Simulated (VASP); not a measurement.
VASP runs on Li$_{3}$LaSb$_{2}$ (space group P-3m1) share one base input (LDA (Ceperley-Alder, Perdew-Zunger), plane waves, VASP's LDA PAW potentials (set 64)) and change the settings named in each case.

### INCAR
```
PREC=Accurate
ISIF=2   ! forces and stress, cell fixed
LASPH=.TRUE.   ! aspherical one-centre terms
LWAVE=.FALSE.
ALGO=Normal   ! blocked Davidson
LREAL=.FALSE.
NELM=100
SIGMA=0.05
ISMEAR=-1   ! Fermi-Dirac
ENCUT=400   ! plane-wave cut-off (eV)
EDIFF=1E-6   ! SCF stop (eV)
SYSTEM=Li3LaSb2
LCHARG=.FALSE.
LMAXMIX=6
```

### KPOINTS
```
Automatic mesh
0
Gamma
4 4 3
0 0 0
```

POSCAR:
```
Li3LaSb2
1
    4.7209490000     0.0000000000     0.0000000000
   -2.3604740000     4.0884620000     0.0000000000
    0.0000000000     0.0000000000     7.6076220000
Li La Sb
3 1 2
Direct
  0.0000000000   0.0000000000   0.5000000000
  0.6666670000   0.3333330000   0.3570600000
  0.3333330000   0.6666670000   0.6429400000
  0.0000000000   0.0000000000   0.0000000000
  0.3333330000   0.6666670000   0.2586400000
  0.6666670000   0.3333330000   0.7413600000
```

POTCAR, in this order: Li_sv La Sb (LDA.64 set). Program: vasp_std.

```
change                                                                                                                                                              E(σ→0) (eV/atom)  pressure (GPa)  largest force (eV/Å)  −TS (eV)
------------------------------------------------------------------------------------------------------------------------------------------------------------------  ----------------  --------------  --------------------  --------
base run                                                                                                                                                                     -4.4443           -5.76                 0.243   -0.0011
GGA = PS, POTCAR Li_sv La Sb (PBE.64 set)                                                                                                                                    -4.2666           -4.38                 0.245   -0.0015
GGA_COMPAT = .FALSE., LNONCOLLINEAR = .TRUE., LSORBIT = .TRUE., MAGMOM = 0.0 0.0 0.0 0.0 0.0 0.0 0.0 0.0 0.0 0.0 0.0 0.0 0.0 0.0 0.0 0.0 0.0 0.0, program vasp_ncl           -4.5167           -5.76                     …         …
KPOINTS 3×3×2 Γ-centred mesh                                                                                                                                                 -4.4252               …                     …         …
```

**Question.** What belongs in the gaps?

**Answer.** 
- KPOINTS 3×3×2 Γ-centred mesh, pressure (GPa): -5.63
- KPOINTS 3×3×2 Γ-centred mesh, largest force (eV/Å): 0.281
- KPOINTS 3×3×2 Γ-centred mesh, −TS (eV): -0.0009
- GGA_COMPAT = .FALSE., LNONCOLLINEAR = .TRUE., LSORBIT = .TRUE., MAGMOM = 0.0 0.0 0.0 0.0 0.0 0.0 0.0 0.0 0.0 0.0 0.0 0.0 0.0 0.0 0.0 0.0 0.0 0.0, program vasp_ncl, largest force (eV/Å): 0.237
- GGA_COMPAT = .FALSE., LNONCOLLINEAR = .TRUE., LSORBIT = .TRUE., MAGMOM = 0.0 0.0 0.0 0.0 0.0 0.0 0.0 0.0 0.0 0.0 0.0 0.0 0.0 0.0 0.0 0.0 0.0 0.0, program vasp_ncl, −TS (eV): -0.0028

Energies of different potentials or functionals have different zeros.  Unless said otherwise, spin-orbit coupling is left out, though it shifts the bands of the heavy elements here. At 400 eV the pressure can carry a Pulay error.

Left out are runs that ran out of time, are held back, or changed the cell or the kind of run, fixed moments of cells without a moment, rows past the twelfth, gaps on odd meshes, pressures of charged cells and columns that move by less than the noise.

The structure comes from a computed database's Li3LaSb2 entry (P-3m1); how it stands against other phases isn't given here. The cell was not relaxed at this level, forces remain on its atoms, its lattice was scaled by up to 2.5 %.
